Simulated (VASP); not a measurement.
**From an unnamed-code input to VASP: LaBi (strained zincblende)**

Unnamed-code input

```yaml
crystal:
  lattice:
    - [0.0, 3.601670268, 3.8548047713]
    - [3.601670268, 0.0, 3.8548047713]
    - [3.601670268, 3.601670268, 0.0]
  atoms:
    - { symbol: La, position: [0.0, 0.0, 0.0] }
    - { symbol: Bi, position: [0.25, 0.25, 0.25] }
kpoints:
  mp_grid: { grid: [6, 6, 6] }
  band_path:
    path:
      - [0.0, 0.0, 0.0]
      - [-0.5, -0.5, 0.0]
      - [-0.375, -0.375, 0.25]
      - [-0.375, 0.0, 0.375]
      - [0.0, 0.0, 0.5]
      - [-0.5, -0.25, 0.25]
      - [0.458333, 0.458333, 0.0]
    npoints: 1
hamiltonian:
  xc: r2scan
scf:
  occupations: { method: fixed }
  n_extra_bands: 4
output:
  forces: true
  stress: true
  eigenvalues: true
```

Task: Which VASP files do the same job?

Result: 

INCAR

```
ALGO = Normal
NSW = 0
PREC = Accurate
SIGMA = 0.01
ENCUT = 520
LASPH = .TRUE.
ISIF = 2
METAGGA = R2SCAN
EDIFF = 1E-7
ISMEAR = 0
IBRION = -1
LREAL = .FALSE.
LELF = .TRUE.
LWAVE = .FALSE.
LCHARG = .TRUE.
NELM = 120
NBANDS = 20
```

KPOINTS

```
KPOINTS created by Atomic Simulation Environment
0
Gamma
6 6 6
0 0 0
```

KPOINTS_OPT

```
special points
7
Reciprocal
0.0000000000 0.0000000000 0.0000000000 1
-0.5000000000 -0.5000000000 0.0000000000 1
-0.3750000000 -0.3750000000 0.2500000000 1
-0.3750000000 0.0000000000 0.3750000000 1
0.0000000000 0.0000000000 0.5000000000 1
-0.5000000000 -0.2500000000 0.2500000000 1
0.4583330000 0.4583330000 0.0000000000 1
```

POSCAR

```
La Bi
 1.0000000000000000
     0.0000000000000000    3.6016702679999999    3.8548047713000000
     3.6016702679999999    0.0000000000000000    3.8548047713000000
     3.6016702679999999    3.6016702679999999    0.0000000000000000
 La  Bi
   1   1
Cartesian
  0.0000000000000000  0.0000000000000000  0.0000000000000000
  1.8008351339999999  1.8008351339999999  1.9274023856500000
```

VASP ran with the recommended PBE PAW datasets (26 valence electrons in the cell). Other inputs would serve too.

```tsv
	unnamed code	VASP
gap between bands v and c	1.34 eV	1.34 eV
least direct gap	1.34 eV	1.34 eV
pressure	0.2 GPa	0.1 GPa
```

Each program uses its own PAW datasets. VASP's cell holds 26 valence electrons and the unnamed code's 26. The unnamed code's stress includes a Pulay correction; VASP's doesn't.

Cost: the r2SCAN single point behind this (2 atoms in its input) took 2.6 min of wall time on one MPI rank of Intel Xeon 6975P-C. Launch command: `mpirun -np 1 vasp_std`. The host was shared with other jobs, which can slow a run.
